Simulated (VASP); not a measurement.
# SbAs (F-43m) in VASP: notebook

Runs on SbAs. Level: PBE. Tasks: single point, relaxation of cell and atoms.

All numbers are computed with VASP 6.6.1; they aren't measurements. Logs are shortened: lines on timing, memory, paths and dates and some standing lists are left out, and cuts for length are marked.

## (1) The crystal as given

Symmetry: F-43m, No. 216, cubic system. Conventional cell: a = 6.550 Å, b = 6.550 Å, c = 6.550 Å, α = 90.00°, β = 90.00°, γ = 90.00°. As (site symmetry -43m) has 4 Sb at 2.84 Å as nearest neighbours. Sb (site symmetry -43m) has 4 As at 2.84 Å as nearest neighbours.

Measurements of this composition are mostly on another form, of space group No. 160.

## (2) Single point, PBE, non-collinear spin, zero start, spin-orbit coupling

Input file INCAR:

```
  PREC = Accurate
  ENCUT = 520
  EDIFF = 1E-7
  ISMEAR = -1
  SIGMA = 0.05
  LREAL = F
  LASPH = T
  NELM = 150
  ALGO = Fast
  ISIF = 2
  LWAVE = F
  LCHARG = T
  MAGMOM = 0 0 0 0 0 0
  LORBIT = 11
  LSORBIT = T
  GGA_COMPAT = F
  LORBMOM = T
  GGA = PE
  LVHAR = T
  NBANDS = 22
```

Input file KPOINTS:

```
regular mesh
0
Gamma
  9 9 9
```

Input file POSCAR:

```
SbAs
1.0
    0.0000000000      3.2749750562      3.2749750562
    3.2749750562      0.0000000000      3.2749750562
    3.2749750562      3.2749750562      0.0000000000
As Sb
1 1
Direct
    0.0000000000      0.0000000000      0.0000000000
    0.2500000000      0.2500000000      0.2500000000
```

Potentials or basis: VASP PAW PBE potentials, release 64 (As, Sb).

Launch:

```sh
$ cat potpaw_PBE.64/As/POTCAR potpaw_PBE.64/Sb/POTCAR > POTCAR
$ mpirun -np 1 vasp_ncl > vasp.out
```

OUTCAR:

```text
PREC = Accurate
   ENCUT = 520
   EDIFF = 1E-7
   ISMEAR = -1
   LREAL = F
   LASPH = T
   NELM = 150
   ISIF = 2
   LORBIT = 11
   LSORBIT = T
   GGA = PE

 ion  position               nearest neighbor table
   1  0.000  0.000  0.000-   2 2.84   2 2.84   2 2.84   2 2.84
   2  0.250  0.250  0.250-   1 2.84   1 2.84   1 2.84   1 2.84

  LATTYP: Found a face centered cubic cell.
 ALAT       =     6.5499501124

  Lattice vectors:

 A1 = (   0.0000000000,   3.2749750562,   3.2749750562)
 A2 = (   3.2749750562,   0.0000000000,   3.2749750562)
 A3 = (   3.2749750562,   3.2749750562,   0.0000000000)

Analysis of symmetry for initial positions (statically):
=====================================================================
 Subroutine PRICEL returns:
 Original cell was already a primitive cell.

 Routine SETGRP: Setting up the symmetry group for a
 face centered cubic supercell.

 Subroutine GETGRP returns: Found 24 space group operations
 (whereof 24 operations were pure point group operations)
 out of a pool of 48 trial point group operations.

The static configuration has the point symmetry T_d .

Analysis of symmetry for dynamics (positions and initial velocities):
=====================================================================
 Subroutine PRICEL returns:
 Original cell was already a primitive cell.

 Routine SETGRP: Setting up the symmetry group for a
 face centered cubic supercell.

 Subroutine GETGRP returns: Found 24 space group operations
 (whereof 24 operations were pure point group operations)
 out of a pool of 48 trial point group operations.

The dynamic configuration has the point symmetry T_d .

Analysis of structural, dynamic, and magnetic symmetry:
=====================================================================
 Subroutine PRICEL returns:
 Original cell was already a primitive cell.

 Routine SETGRP: Setting up the symmetry group for a
 face centered cubic supercell.

 Subroutine GETGRP returns: Found 24 space group operations
 (whereof 24 operations were pure point group operations)
 out of a pool of 48 trial point group operations.

The overall configuration has the point symmetry T_d .

 Subroutine INISYM returns: Found 24 space group operations
 (whereof 24 operations are pure point group operations),
 and found     1 'primitive' translations

----------------------------------------------------------------------------------------

                                     Primitive cell

  volume of cell :      70.2512

  direct lattice vectors                    reciprocal lattice vectors
     0.000000000  3.274975056  3.274975056    -0.152672919  0.152672919  0.152672919
     3.274975056  0.000000000  3.274975056     0.152672919 -0.152672919  0.152672919
     3.274975056  3.274975056  0.000000000     0.152672919  0.152672919 -0.152672919

  length of vectors
     4.631514141  4.631514141  4.631514141     0.264437252  0.264437252  0.264437252

  position of ions in fractional coordinates (direct lattice)
     0.000000000  0.000000000  0.000000000
     0.250000000  0.250000000  0.250000000

  ion indices of the primitive-cell ions
   primitive index   ion index
                 1           1
                 2           2

----------------------------------------------------------------------------------------

 KPOINTS: regular mesh

Automatic generation of k-mesh.
 Grid dimensions read from file:
 generate k-points for:    9    9    9

 Generating k-lattice:

  Cartesian coordinates                     Fractional coordinates (reciprocal lattice)
    -0.016963658  0.016963658  0.016963658     0.111111111  0.000000000  0.000000000
[... 93 lines left out ...]
 maximum number of plane-waves:      3834
   NGX = 17   NGY = 17   NGZ = 17

 number of electron      10.0000000 magnetization       0.0000000      0.0000000      0.0000000

 number of electron       9.9999999 magnetization      -0.0000000     -0.0000000      0.0000000

 number of electron       9.9999999 magnetization      -0.0000000     -0.0000000     -0.0000000

 number of electron       9.9999999 magnetization       0.0000000      0.0000000      0.0000000

 number of electron       9.9999999 magnetization       0.0000000     -0.0000000      0.0000000

 Free energy of the ion-electron system (eV)
  ---------------------------------------------------
  ext. energy  EPLUGINS =         0.00000000
  ---------------------------------------------------
  free energy    TOTEN  =        -8.30917289 eV

  energy without entropy =       -8.29589387  energy(sigma->0) =       -8.30253338

 E-fermi :   3.5486     XC(G=0):  -8.2106

 val. band max:        3.5417131250   @ k =  -0.4444   0.4444   0.0000
 cond. band min:       3.5508354825   @ k =  -0.4444   0.4444   0.1111
 fundamental gap:      0.0091223575
 Fermi energy:         3.5485699899

 k-point     1 :       0.0000    0.0000    0.0000
  band No.  band energies     occupation
      1      -8.9459      1.00000
      2      -8.9459      1.00000
      3      -2.1042      1.00000
      4      -2.1042      1.00000
      5       1.3720      1.00000
      6       1.3720      1.00000
[... 589 lines left out ...]
     21      11.2618      0.00000
     22      11.2618      0.00000

 [... further k-points ...]
[... 5 lines left out ...]
  --------------------------------------------------------------------------------------
  -------------------------------------------------------------------------------------
  Total        0.0510897      0.0510897      0.0510897      0.0000000     -0.0000000      0.0000000
  in kB        1.1651727      1.1651727      1.1651727      0.0000000     -0.0000000      0.0000000
  external PRESSURE =       1.1651727 kB  Pullay stress =       0.0000000 kB

 VOLUME and BASIS-vectors are now :
 -----------------------------------------------------------------------------
  energy-cutoff  :      520.00
  volume of cell :       70.25
      direct lattice vectors                 reciprocal lattice vectors
     0.000000000  3.274975056  3.274975056    -0.152672919  0.152672919  0.152672919
     3.274975056  0.000000000  3.274975056     0.152672919 -0.152672919  0.152672919
     3.274975056  3.274975056  0.000000000     0.152672919  0.152672919 -0.152672919

 POSITION                                       TOTAL-FORCE (eV/Angst)
 -----------------------------------------------------------------------------------
      0.00000      0.00000      0.00000        -0.000000     -0.000000      0.000000
      1.63749      1.63749      1.63749         0.000000      0.000000     -0.000000
 -----------------------------------------------------------------------------------
    total drift:                                0.000000      0.000000      0.000000

  FREE ENERGIE OF THE ION-ELECTRON SYSTEM (eV)
  ---------------------------------------------------
  free  energy   TOTEN  =        -8.3091728932 eV

  energy  without entropy=       -8.2958938745  energy(sigma->0) =       -8.30253338

 orbital moment (x)

 # of ion     p       d       tot
 ----------------------------------------
  1        -0.000  -0.000  -0.000
  2         0.000   0.000   0.000
 ----------------------------------------
            0.000   0.000   0.000

 orbital moment (y)

 # of ion     p       d       tot
 ----------------------------------------
  1        -0.000   0.000  -0.000
  2         0.000   0.000   0.000
 ----------------------------------------
            0.000   0.000   0.000

 orbital moment (z)

 # of ion     p       d       tot
 ----------------------------------------
  1         0.000  -0.000  -0.000
  2         0.000  -0.000  -0.000
 ----------------------------------------
            0.000  -0.000  -0.000

 Spin-Orbit-Coupling matrix elements

 Ion:    1  E_soc:     -0.0345082
 l=   1
     0.0000000    -0.0057618    -0.0057618
    -0.0057618     0.0000000    -0.0057618
    -0.0057618    -0.0057618     0.0000000
 l=   2
     0.0000000     0.0000061     0.0000000     0.0000061     0.0000043
     0.0000061     0.0000000     0.0000032     0.0000061     0.0000011
     0.0000000     0.0000032     0.0000000     0.0000032     0.0000000
     0.0000061     0.0000061     0.0000032     0.0000000     0.0000011
     0.0000043     0.0000011     0.0000000     0.0000011     0.0000000
 l=   3
     0.0000000     0.0000000     0.0000000     0.0000000     0.0000000     0.0000000     0.0000000
     0.0000000     0.0000000     0.0000000     0.0000000     0.0000000     0.0000000     0.0000000
     0.0000000     0.0000000     0.0000000     0.0000000     0.0000000     0.0000000     0.0000000
     0.0000000     0.0000000     0.0000000     0.0000000     0.0000000     0.0000000     0.0000000
     0.0000000     0.0000000     0.0000000     0.0000000     0.0000000     0.0000000     0.0000000
     0.0000000     0.0000000     0.0000000     0.0000000     0.0000000     0.0000000     0.0000000
     0.0000000     0.0000000     0.0000000     0.0000000     0.0000000     0.0000000     0.0000000

 Ion:    2  E_soc:     -0.1410865
 l=   1
     0.0000000    -0.0234097    -0.0234097
    -0.0234097     0.0000000    -0.0234097
    -0.0234097    -0.0234097     0.0000000
 l=   2
     0.0000000    -0.0000274     0.0000000    -0.0000274    -0.0000773
    -0.0000274     0.0000000    -0.0000580    -0.0000274    -0.0000193
     0.0000000    -0.0000580     0.0000000    -0.0000580     0.0000000
    -0.0000274    -0.0000274    -0.0000580     0.0000000    -0.0000193
    -0.0000773    -0.0000193     0.0000000    -0.0000193     0.0000000
 l=   3
     0.0000000     0.0000000     0.0000000     0.0000000     0.0000000     0.0000000     0.0000000
     0.0000000     0.0000000     0.0000000     0.0000000     0.0000000     0.0000000     0.0000000
     0.0000000     0.0000000     0.0000000     0.0000000     0.0000000     0.0000000     0.0000000
     0.0000000     0.0000000     0.0000000     0.0000000     0.0000000     0.0000000     0.0000000
     0.0000000     0.0000000     0.0000000     0.0000000     0.0000000     0.0000000     0.0000000
     0.0000000     0.0000000     0.0000000     0.0000000     0.0000000     0.0000000     0.0000000
     0.0000000     0.0000000     0.0000000     0.0000000     0.0000000     0.0000000     0.0000000

 total charge

# of ion       s       p       d       tot
------------------------------------------
    1        1.328   1.323   0.024   2.675
    2        1.250   1.072   0.030   2.352
--------------------------------------------------
tot          2.578   2.395   0.055   5.027

 magnetization (x)

# of ion       s       p       d       tot
------------------------------------------
    1       -0.000  -0.000   0.000  -0.000
    2        0.000   0.000  -0.000   0.000
--------------------------------------------------
tot          0.000   0.000  -0.000  -0.000

 magnetization (y)

# of ion       s       p       d       tot
------------------------------------------
    1       -0.000  -0.000   0.000  -0.000
    2       -0.000   0.000   0.000  -0.000
--------------------------------------------------
tot         -0.000  -0.000   0.000  -0.000

 magnetization (z)

# of ion       s       p       d       tot
------------------------------------------
    1       -0.000  -0.000   0.000  -0.000
    2        0.000   0.000   0.000   0.000
--------------------------------------------------
tot          0.000   0.000   0.000   0.000
```

It took 2.2 min on 1 thread of AMD EPYC 9R45 (Zen 5), shared host; peak memory 0.42 GiB.

What came out:

```yaml
Free_energy: -8.3092 eV
Pressure: 0.1 GPa
Net_moment: 0.00 μB per cell
Valence_electrons_inside_the_program's_atomic_spheres: As 2.67; Sb 2.35
```

Moments on the atoms (μB; x, y, z):
```
As  0.00 0.00 0.00
Sb  0.00 0.00 0.00
```

(Part 1 of 2 ends here.)
